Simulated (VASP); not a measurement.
# Ge5Br in VASP: a series of runs, part 2 of 2

VASP 6.6.1. The steps go on from the part before.

### Step 3. Work function, PBE+D3(BJ)

File INCAR:

```
SYSTEM = Ge5Br
ALGO = Normal
DIPOL = 0.5 0.5 0.500
EDIFF = 1E-6
ENCUT = 520
GGA = PE
IDIPOL = 3
ISIF = 2
ISMEAR = 0
IVDW = 12
KPAR = 4
LASPH = .TRUE.
LCHARG = .TRUE.
LDIPOL = .TRUE.
LREAL = .FALSE.
LVACPOTAV = .TRUE.
LVHAR = .TRUE.
LWAVE = .FALSE.
NELM = 80
PREC = Accurate
SIGMA = 0.03
```

File KPOINTS:

```
k-points
0
G
  7 7 1
  0 0 0
```

File POSCAR:

```
Ge5Br                                   
1.0
    4.0330683600      0.0000000000      0.0000000000
   -2.0165342300      3.4927396400      0.0000000000
    0.0000000000      0.0000000000     32.6751571600
  Ge              Br            
    10     2
Direct
     0.0000000000000000    0.0000000000000000    0.2870601205637286
     0.6666669999999968    0.3333330000000032    0.3112646624051293
     0.6666669999999968    0.3333330000000032    0.3868708136997240
     0.3333330000000032    0.6666669999999968    0.4120383713562151
     0.3333330000000032    0.6666669999999968    0.4874923972295477
     0.0000000000000000    0.0000000000000000    0.5125076027704525
     0.0000000000000000    0.0000000000000000    0.5879646986437832
     0.6666669999999968    0.3333330000000032    0.6131322563002742
     0.6666669999999968    0.3333330000000032    0.6887353375948705
     0.3333330000000032    0.6666669999999968    0.7129398794362714
     0.3333330000000032    0.6666669999999968    0.7842066440740243
     0.0000000000000000    0.0000000000000000    0.2157933559259754
```

Potentials or basis: VASP PAW PBE potentials, release 64 (Ge_d, Br).

The run is started by

```console
$ cat potpaw_PBE.64/Ge_d/POTCAR potpaw_PBE.64/Br/POTCAR > POTCAR
$ mpirun -np 4 vasp_std > vasp.out
```

OUTCAR:

```text
SYSTEM = Ge5Br
   EDIFF = 1E-6
   ENCUT = 520
   GGA = PE
   ISIF = 2
   ISMEAR = 0
   IVDW = 12
   LASPH = .TRUE.
   LREAL = .FALSE.
   NELM = 80
   PREC = Accurate
 IVDW          = 12

 ion  position               nearest neighbor table
   1  0.000  0.000  0.287-  12 2.33   2 2.46   2 2.46   2 2.46
   2  0.667  0.333  0.311-   1 2.46   1 2.46   1 2.46   3 2.47
   3  0.667  0.333  0.387-   4 2.47   4 2.47   4 2.47   2 2.47
   4  0.333  0.667  0.412-   5 2.47   3 2.47   3 2.47   3 2.47
   5  0.333  0.667  0.487-   4 2.47   6 2.47   6 2.47   6 2.47
   6  0.000  0.000  0.513-   7 2.47   5 2.47   5 2.47   5 2.47
   7  0.000  0.000  0.588-   6 2.47   8 2.47   8 2.47   8 2.47
   8  0.667  0.333  0.613-   7 2.47   7 2.47   7 2.47   9 2.47
   9  0.667  0.333  0.689-  10 2.46  10 2.46  10 2.46   8 2.47
  10  0.333  0.667  0.713-  11 2.33   9 2.46   9 2.46   9 2.46
  11  0.333  0.667  0.784-  10 2.33
  12  0.000  0.000  0.216-   1 2.33

  LATTYP: Found a hexagonal cell.
 ALAT       =     4.0330683600
 C/A-ratio  =     8.1018108902

  Lattice vectors:

 A1 = (   4.0330683600,   0.0000000000,   0.0000000000)
 A2 = (  -2.0165342300,   3.4927396400,   0.0000000000)
 A3 = (   0.0000000000,   0.0000000000,  32.6751571600)

Analysis of symmetry for initial positions (statically):
=====================================================================
 Subroutine PRICEL returns:
 Original cell was already a primitive cell.

 Routine SETGRP: Setting up the symmetry group for a
 hexagonal supercell.

 Subroutine GETGRP returns: Found 12 space group operations
 (whereof  6 operations were pure point group operations)
 out of a pool of 24 trial point group operations.

The static configuration has the point symmetry C_3v.
 The point group associated with its full space group is D_3d.

Analysis of symmetry for dynamics (positions and initial velocities):
=====================================================================
 Subroutine PRICEL returns:
 Original cell was already a primitive cell.

 Routine SETGRP: Setting up the symmetry group for a
 hexagonal supercell.

 Subroutine GETGRP returns: Found 12 space group operations
 (whereof  6 operations were pure point group operations)
 out of a pool of 24 trial point group operations.

The dynamic configuration has the point symmetry C_3v.
 The point group associated with its full space group is D_3d.

 Subroutine INISYM returns: Found 12 space group operations
 (whereof  6 operations are pure point group operations),
 and found     1 'primitive' translations

----------------------------------------------------------------------------------------

                                     Primitive cell

  volume of cell :     460.2772

  direct lattice vectors                    reciprocal lattice vectors
     4.033068360  0.000000000  0.000000000     0.247950174  0.143154104  0.000000000
    -2.016534230  3.492739640  0.000000000     0.000000000  0.286308200  0.000000000
     0.000000000  0.000000000 32.675157160     0.000000000  0.000000000  0.030604290

  length of vectors
     4.033068360  4.033068372 32.675157160     0.286308201  0.286308200  0.030604290

  position of ions in fractional coordinates (direct lattice)
     0.000000000  0.000000000  0.287060121
[... 69 lines left out ...]
   NGX,Y,Z   is equivalent  to a cutoff of  12.37, 12.37, 12.72 a.u.
   NGXF,Y,Z  is equivalent  to a cutoff of  24.73, 24.73, 25.44 a.u.
 SYSTEM =  Ge5Br
   PREC   = accura    normal or accurate (medium, high low for compatibility)
   ISTART =      0    job   : 0-new  1-cont  2-samecut
   ICHARG =      2    charge: 1-file 2-atom 10-const
   ISPIN  =      1    spin polarized calculation?
   LNONCOLLINEAR =      F non collinear calculations
   LSORBIT =      F    spin-orbit coupling
   LASPH  =      T    aspherical Exc in radial PAW
   ENCUT  =  520.0 eV  38.22 Ry    6.18 a.u.   7.50  7.50 60.75*2*pi/ulx,y,z
   NELM   =     80;   NELMIN=  2; NELMDL= -5     # of ELM steps
   EDIFF  = 0.1E-05   stopping-criterion for ELM
   LREAL  =      F    real-space projection
   EDIFFG = 0.1E-04   stopping-criterion for IOM
   NSW    =      0    number of steps for IOM
   IBRION =     -1    ionic relax: 0-MD 1-quasi-New 2-CG
   NFREE  =      0    steps in history (QN), initial steepest desc. (CG)
   ISIF   =      2    stress and relaxation
   ISYM   =      2    0-nonsym 1-usesym 2-fastsym
   POTIM  = 0.5000    time-step for ionic-motion
   TEBEG  =    0.0;   TEEND  =   0.0 temperature during run
   PSTRESS=    0.0 pullay stress
   NELECT =     154.0000    total number of electrons
   NUPDOWN=      -1.0000    fix difference up-down
   EMIN   =  10.00;   EMAX   =-10.00  energy-range for DOS
   EFERMI =   0.00;   METHOD = LEGACY
   ISMEAR =     0;   SIGMA  =   0.03  broadening in eV -4-tet -1-fermi 0-gaus
   EFERMI_NEDOS =   21; number of points for ismear=-14 and -15
   IALGO  =     38    algorithm
   IMIX   =      4    mixing-type and parameters
     AMIX     =   0.40;   BMIX     =  1.00
     AMIX_MAG =   1.60;   BMIX_MAG =  1.00
  volume/ion in A,a.u.               =      38.36       258.84
  Fermi-wavevector in a.u.,A,eV,Ry     =   1.136515  2.147702 17.574193  1.291667
  Thomas-Fermi vector in A             =   2.273220
   LORBIT       =      0    0 simple, 1 ext, 2 COOP (PROOUT), +10 PAW based schemes
   GGA     = PE    functional components
   LHFCALC =     F    Hartree Fock is set to
   AEXX    =    0.0000 exact exchange contribution
   IVDW    =    12    specifies the selected vdW correction
   LEPSILON=     F    determine dielectric tensor
   LRPA    =     F    only Hartree local field effects (RPA)
 non-spin polarized calculation
 Gauss-broadening in eV      SIGMA  =   0.03
  energy-cutoff  :      520.00
  volume of cell :      460.28
 maximum number of plane-waves:     12453
 NGX is ok and might be reduce to    30
   NGX = 15   NGY = 15   NGZ =121

 number of electron     154.0000022 magnetization

 dipolmoment           0.000000      0.000000     -0.001118 electrons x Angstroem

 Free energy of the ion-electron system (eV)
  ---------------------------------------------------
  ext. energy  EPLUGINS =         0.00000000
  ---------------------------------------------------
  free energy    TOTEN  =       -49.78199644 eV

  energy without entropy =      -49.78187400  energy(sigma->0) =      -49.78193522

 E-fermi :   0.5635     XC(G=0):  -6.3768

 val. band max:        0.5172906188   @ k =   0.0000   0.0000   0.0000
 cond. band min:       0.6035699557   @ k =   0.0000   0.0000   0.0000
 fundamental gap:      0.0862793368
 Fermi energy:         0.5634892586

 k-point     1 :       0.0000    0.0000    0.0000
  band No.  band energies     occupation
      1     -24.3950      2.00000
      2     -24.3859      2.00000
      3     -24.3859      2.00000
      4     -24.3807      2.00000
      5     -24.3716      2.00000
      6     -24.3716      2.00000
[... 725 lines left out ...]
     88       5.5144      0.00000
     89       5.5601      0.00000
 [bands above 89 left out]

------------------------ aborting loop because EDIFF is reached ----------------------------------------

 Edisp (eV)   -3.07575

 E8    (eV) :    -1.3807

  FORCE on cell =-STRESS in cart. coord.  units (eV):
  Direction    XX          YY          ZZ          XY          YZ          ZX
  --------------------------------------------------------------------------------------
  -------------------------------------------------------------------------------------
  Total       0.76642     0.76642    -0.16094    -0.00000     0.00000    -0.00000
  in kB       2.66784     2.66784    -0.56022    -0.00000     0.00000    -0.00000
  external pressure =        1.59 kB  Pullay stress =        0.00 kB

 VOLUME and BASIS-vectors are now :
 -----------------------------------------------------------------------------
  energy-cutoff  :      520.00
  volume of cell :      460.28
      direct lattice vectors                 reciprocal lattice vectors
     4.033068360  0.000000000  0.000000000     0.247950174  0.143154104  0.000000000
    -2.016534230  3.492739640  0.000000000     0.000000000  0.286308200  0.000000000
     0.000000000  0.000000000 32.675157160     0.000000000  0.000000000  0.030604290

 POSITION                                       TOTAL-FORCE (eV/Angst)
 -----------------------------------------------------------------------------------
      0.00000      0.00000      9.37973        -0.000000      0.000000      0.003362
      2.01654      1.16425     10.17062        -0.000000      0.000000     -0.009577
      2.01654      1.16425     12.64106         0.000000      0.000000     -0.006397
     -0.00000      2.32849     13.46342         0.000000      0.000000     -0.000505
     -0.00000      2.32849     15.92889         0.000000     -0.000000      0.002611
      0.00000      0.00000     16.74627        -0.000000      0.000000     -0.002611
      0.00000      0.00000     19.21184        -0.000000     -0.000000      0.000505
      2.01654      1.16425     20.03419         0.000000     -0.000000      0.006397
      2.01654      1.16425     22.50454        -0.000000      0.000000      0.009577
     -0.00000      2.32849     23.29542         0.000000     -0.000000     -0.003362
     -0.00000      2.32849     25.62408        -0.000000      0.000000     -0.009684
      0.00000      0.00000      7.05108         0.000000     -0.000000      0.009684
 -----------------------------------------------------------------------------------
    total drift:                                0.000413     -0.000239     -0.228199

  FREE ENERGIE OF THE ION-ELECTRON SYSTEM (eV)
  ---------------------------------------------------
  free  energy   TOTEN  =       -52.8577435890 eV

  energy  without entropy=      -52.8576211420  energy(sigma->0) =      -52.85768237

 vacuum level on the upper side and lower side of the slab         5.953         5.968
```

Run time: 4.8 min. Hardware: 4 MPI ranks of Intel Xeon Platinum 8488C (Sapphire Rapids), shared host; peak memory 0.61 GiB.

Results:

```yaml
Free_energy: -52.8577 eV
Largest_force: 0.010 eV/Å
Band_gap_on_the_k_mesh: 0.09 eV, direct
Dispersion_energy_per_atom: -0.256 eV
Ionisation_potential_of_the_upper_face: 5.44 eV
```

Forces on the atoms (eV/Å):
```
Ge   0.000  0.000  0.003
Ge   0.000  0.000 -0.010
Ge   0.000  0.000 -0.006
Ge   0.000  0.000 -0.001
Ge   0.000  0.000  0.003
Ge   0.000  0.000 -0.003
Ge   0.000  0.000  0.001
Ge   0.000  0.000  0.006
Ge   0.000  0.000  0.010
Ge   0.000  0.000 -0.003
Br   0.000  0.000 -0.010
Br   0.000  0.000  0.010
```

Levels at points of the mesh, in eV from the valence-band top:
| k point | band 74 | band 75 | band 76 | band 77 | band 78 | band 79 | band 80 | band 81 |
| --- | --- | --- | --- | --- | --- | --- | --- | --- |
| (0.00, 0.00, 0.00) | -0.19 | -0.19 | 0.00 | 0.00 | 0.09 | 0.17 | 0.34 | 0.61 |
